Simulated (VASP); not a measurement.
## Li2Be3Au: single point with PBE

Crystal: Li2Be3Au.

```
Li Be Au
1.0
     4.43561    0.00000    0.00000
    -2.21781    3.84135    0.00000
     0.00000    0.00000    4.01792
Li Be Au
2 3 1
Direct
  0.33333 0.66667 0.00000
  0.66667 0.33333 0.00000
  0.50000 0.00000 0.50000
  0.50000 0.50000 0.50000
  0.00000 0.50000 0.50000
  0.00000 0.00000 0.00000
```

The cell was built by a generator and needn't be a form met in nature.

- Program: VASP 6.6.1
- Task: single point
- Functional: PBE
- Potentials or basis: VASP PAW PBE potentials, release 64 (Li_sv, Be, Au)
- Cutoff: 520 eV
- k mesh: 12 × 12 × 10
- Occupations: gaussian, width 0.1 eV
- Spin: no spin polarisation

- Band gap on the k mesh: none (metal or under the smearing width)

Levels at points of the mesh, in eV from the Fermi level:
| k point | band 10 | band 11 | band 12 | band 13 | band 14 | band 15 |
| --- | --- | --- | --- | --- | --- | --- |
| (0.00, 0.00, 0.00) | -1.65 | -0.16 | -0.16 | 1.21 | 3.08 | 3.08 |
| (0.50, 0.00, 0.00) | -1.63 | -1.52 | 1.40 | 1.49 | 3.66 | 4.73 |
| (0.00, 0.00, 0.50) | -2.06 | 2.50 | 2.50 | 3.85 | 3.85 | 4.09 |
| (0.50, 0.00, 0.50) | -2.33 | -2.26 | -1.23 | 0.20 | 2.06 | 4.41 |

Run time: 50 s on 1 thread of Intel(R) Xeon(R) 6975P-C (Granite Rapids), with other jobs on the host, peak memory 0.3 GiB.

 Spin-orbit coupling is left out, which matters for the levels of Au.
